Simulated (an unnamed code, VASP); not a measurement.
CeC: VASP beside the unnamed code

The input INCAR:

```
  PREC = Accurate
  ENCUT = 520
  EDIFF = 1E-7
  ISMEAR = 0
  SIGMA = 0.05
  LREAL = False
  LASPH = True
  NELM = 80
  ALGO = Normal
  ISIF = 2
  LWAVE = False
  LCHARG = False
  GGA = PS
  NBANDS = 15
```

KPOINTS

```
regular mesh
0
Gamma
  10 10 10
```

POSCAR

```
CeC
1.0
   -0.0135567930      2.7113585900      2.7113585900
    2.6978017971      0.0000000000      2.6978017971
    2.7113585900      2.7113585900     -0.0135567930
Ce C
1 1
Direct
    0.0000000000      0.0000000000      0.0000000000
    0.2500000000      0.2500000000      0.2500000000
```

Input for the unnamed code:

```yaml
crystal:
  lattice:
    - [-0.013556793, 2.71135859, 2.71135859]
    - [2.6978017971, 0.0, 2.6978017971]
    - [2.71135859, 2.71135859, -0.013556793]
  atoms:
    - { symbol: Ce, position: [0.0, 0.0, 0.0] }
    - { symbol: C, position: [0.25, 0.25, 0.25] }
basis:
  ecutwfc: 420
  ecutrho_ratio: 4
kpoints:
  mp_grid: { grid: [10, 10, 10] }
hamiltonian:
  xc: pbesol
scf:
  occupations: { method: gaussian, width: 0.05 }
output:
  forces: true
  stress: true
  eigenvalues: true
```

Change from the starting cell: strain e5 = -0.01, atoms carried along.

Alike in both runs: task single point; functional PBEsol; k mesh 10 × 10 × 10; occupations gaussian, width 0.05 eV; no spin polarisation.

|  | VASP | unnamed code |
| --- | --- | --- |
| version | VASP 6.6.1 | unnamed code |
| potentials or method | VASP PAW PBE potentials, release 64 (Ce, C) | scalar-relativistic, plane waves, PAW |
| plane-wave cutoff (eV) | 520 | 420 |
| valence electrons in the cell | 16 | 16 |

VASP gave:

| Quantity | Value |
| --- | --- |
| gap on the k mesh at the Fermi level (eV) | 0.08 |
| least direct gap on the mesh (eV) | 0.77 |
| pressure (GPa) | 0.0 |
| largest component of the traceless stress (GPa) | 0.43 |
| rms of the force components (eV/Å) | 0.027 |

Problem. What did the unnamed code give for the same quantities?

Solution. gap on the k mesh at the Fermi level (eV): 0.08; least direct gap on the mesh (eV): 0.77; pressure (GPa): 0.0; largest component of the traceless stress (GPa): 0.42; rms of the force components (eV/Å): 0.027.

Atom by atom the forces differ by 0.001 eV/Å (rms over components).

Caveats: the PAW data sets were made with another functional, which shifts forces and pressure a little (VASP); spin-orbit coupling is left out, which moves the levels of the heavy elements; without U or exact exchange the f levels are misplaced, which can close gaps and shift moments and volumes. Spin polarisation is off, so any magnetic state and its effect on volume and gap are missing.
